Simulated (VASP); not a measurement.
VASP runs on NiO (rock salt, AFM-II order) share one base input (PBE GGA, plane waves, VASP's PBE PAW potentials (set 64)) and change the settings named in each case.

**INCAR**
```
# general
SYSTEM  = NiO
PREC    = Accurate
ENCUT   = 520
LREAL   = .FALSE.
LASPH   = .TRUE.

# electronic loop
EDIFF   = 1E-6
NELM    = 100
ALGO    = Normal
LMAXMIX = 4

# smearing
ISMEAR  = 0
SIGMA   = 0.05

# functional
GGA     = PE

# spin
ISPIN   = 2
MAGMOM  = 2.0 -2.0 2*0.0

# ions
ISIF    = 2

# output
LWAVE   = .FALSE.
LCHARG  = .FALSE.
LORBIT  = 10
```

KPOINTS:
```
Automatic mesh
0
Gamma
8 8 8
0 0 0
```

File POSCAR:
```
NiO
1
    4.1800000000     2.0900000000     2.0900000000
    2.0900000000     4.1800000000     2.0900000000
    2.0900000000     2.0900000000     4.1800000000
Ni O
2 2
Direct
  0.0000000000   0.0000000000   0.0000000000
  0.5000000000   0.5000000000   0.5000000000
  0.2500000000   0.2500000000   0.2500000000
  0.7500000000   0.7500000000   0.7500000000
```

POTCAR, in this order: Ni O (PBE.64 set). Program: vasp_std.

| change | E(σ→0) (eV/atom) | pressure (GPa) | gap on the mesh (eV) | −TS (eV) |
|---|---|---|---|---|
| base run | -5.8712 | 1.61 | 0.94 | 0.0000 |
| ISMEAR = 2, SIGMA = 0.02 | -5.8712 | 1.62 | 0.94 | 0.0000 |
| ISMEAR = 2, SIGMA = 0.5 | ___ | ___ | 0.94 | ___ |
| ISMEAR = -1, SIGMA = 0.2 | -5.8607 | 1.93 | 0.90 | -0.1411 |
| ISMEAR = 1, SIGMA = 0.1 | -5.8714 | 1.52 | 0.00 | 0.0090 |
| ISMEAR = -1, SIGMA = 0.5 | -5.7283 | 6.56 | 0.00 | -3.2407 |
| ISMEAR = 1, SIGMA = 0.01 | -5.8712 | 1.62 | 0.94 | 0.0000 |
| ISMEAR = -5, SIGMA removed | -5.8712 | 1.62 | 0.94 | 0.0000 |
| ISMEAR = -4, SIGMA removed | -5.8712 | 1.62 | 0.94 | 0.0000 |

The gap of 0.00 eV at ISMEAR = 1, SIGMA = 0.1 is an artefact of the occupations, not a metallic state: Methfessel–Paxton smearing can put the Fermi level of an insulator at a band edge, and the gap is then misread. Energy and pressure barely change there. The gap of 0.00 eV at ISMEAR = -1, SIGMA = 0.5 isn't that of the ground state either: Fermi–Dirac smearing this wide describes very hot electrons, and energy and pressure are far off too.

Fill in the missing entries.

- ISMEAR = 2, SIGMA = 0.5, E(σ→0) (eV/atom): -5.8638
- ISMEAR = 2, SIGMA = 0.5, pressure (GPa): 1.58
- ISMEAR = 2, SIGMA = 0.5, −TS (eV): 0.0688

Left out are runs that ran out of time, are held back, or changed the cell or the kind of run, fixed moments of cells without a moment, rows past the twelfth, gaps on odd meshes, pressures of charged cells and columns that move by less than the noise.

The compound is NiO in the rock salt, AFM-II order structure. The cell was not relaxed at this level. All runs started from AFM-II moments; other spin orders were not tried.
